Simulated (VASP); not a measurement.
Calculation: PBE GGA with D4 dispersion, VASP's PBE PAW potentials (set 64) (plane waves; VASP).

VASP input:

**KPOINTS**
```
Automatic mesh
0
Gamma
16 16 16
0 0 0
```

File POSCAR:
```
TaC
1
    0.0000000000     2.2296485889     2.2296485889
    2.2296485889     0.0000000000     2.2296485889
    2.2296485889     2.2296485889     0.0000000000
Ta C
1 1
Direct
  0.0000000000   0.0000000000   0.0000000000
  0.5000000000   0.5000000000   0.5000000000
```

**INCAR**
```
ALGO=Normal
EDIFF=1E-7
ENCUT=520
GGA=PE
ISIF=2
ISMEAR=-5
IVDW=13
LASPH=T
LCHARG=T
LMAXMIX=6
LORBIT=11
LREAL=F
LWAVE=F
NEDOS=601
NELM=100
PREC=Accurate
SYSTEM=TaC
```

POTCAR, in this order: Ta_pv C (PBE.64 set). Program: vasp_std.

The resulting files:

**OSZICAR**
```
       N       E                     dE             d eps       ncg     rms          rms(c)
DAV:   1     0.784465098939E+02    0.78447E+02   -0.82769E+03  3190   0.133E+03
DAV:   2    -0.224237024937E+02   -0.10087E+03   -0.97056E+02  3662   0.320E+02
DAV:   3    -0.256365879628E+02   -0.32129E+01   -0.31491E+01  4097   0.510E+01
DAV:   4    -0.256791257835E+02   -0.42538E-01   -0.42389E-01  3727   0.557E+00
DAV:   5    -0.256798620106E+02   -0.73623E-03   -0.73087E-03  4119   0.572E-01    0.251E+01
DAV:   6    -0.222763507991E+02    0.34035E+01   -0.16205E+01  3498   0.320E+01    0.969E+00
DAV:   7    -0.222225893561E+02    0.53761E-01   -0.32531E-01  3546   0.520E+00    0.588E+00
DAV:   8    -0.221985206043E+02    0.24069E-01   -0.67661E-02  3441   0.251E+00    0.397E-01
DAV:   9    -0.221971641446E+02    0.13565E-02   -0.11207E-02  3659   0.692E-01    0.195E-01
DAV:  10    -0.221969509148E+02    0.21323E-03   -0.17387E-03  3588   0.387E-01    0.296E-02
DAV:  11    -0.221969346719E+02    0.16243E-04   -0.54812E-05  3759   0.830E-02    0.184E-02
DAV:  12    -0.221969297545E+02    0.49174E-05   -0.86723E-06  3728   0.305E-02    0.836E-03
DAV:  13    -0.221969296866E+02    0.67858E-07   -0.32901E-07  3489   0.712E-03
   1 F= -.22790001E+02 E0= -.22790001E+02  d E =0.000000E+00
```

OUTCAR:
```
------------------------ aborting loop because EDIFF is reached ----------------------------------------
  Edisp (eV):   -0.59307
  FORCE on cell =-STRESS in cart. coord.  units (eV):
  Direction    XX          YY          ZZ          XY          YZ          ZX
  --------------------------------------------------------------------------------------
  Total       0.00516     0.00516     0.00516     0.00000    -0.00000     0.00000
  in kB       0.37278     0.37278     0.37278     0.00000    -0.00000     0.00000
  external pressure =        0.37 kB  Pullay stress =        0.00 kB
  volume of cell :       22.17
      direct lattice vectors                 reciprocal lattice vectors
     0.000000000  2.229648589  2.229648589    -0.224250585  0.224250585  0.224250585
     2.229648589  0.000000000  2.229648589     0.224250585 -0.224250585  0.224250585
     2.229648589  2.229648589  0.000000000     0.224250585  0.224250585 -0.224250585
  FREE ENERGIE OF THE ION-ELECTRON SYSTEM (eV)
  ---------------------------------------------------
  free  energy   TOTEN  =       -22.7900009466 eV

  energy  without entropy=      -22.7900009466  energy(sigma->0) =      -22.79000095

 total charge

# of ion       s       p       d       tot
------------------------------------------
    1        0.301   6.272   2.385   8.958
    2        0.865   1.584   0.000   2.449
--------------------------------------------------
tot          1.166   7.855   2.385  11.406
```
(Selected blocks of OUTCAR.)

For a metal the tetrahedron method with Blöchl corrections gives inexact stress and forces.

The compound is TaC in the rock salt structure. It was relaxed first. The electron count is odd and the run is not spin-polarised, which forces a metal.
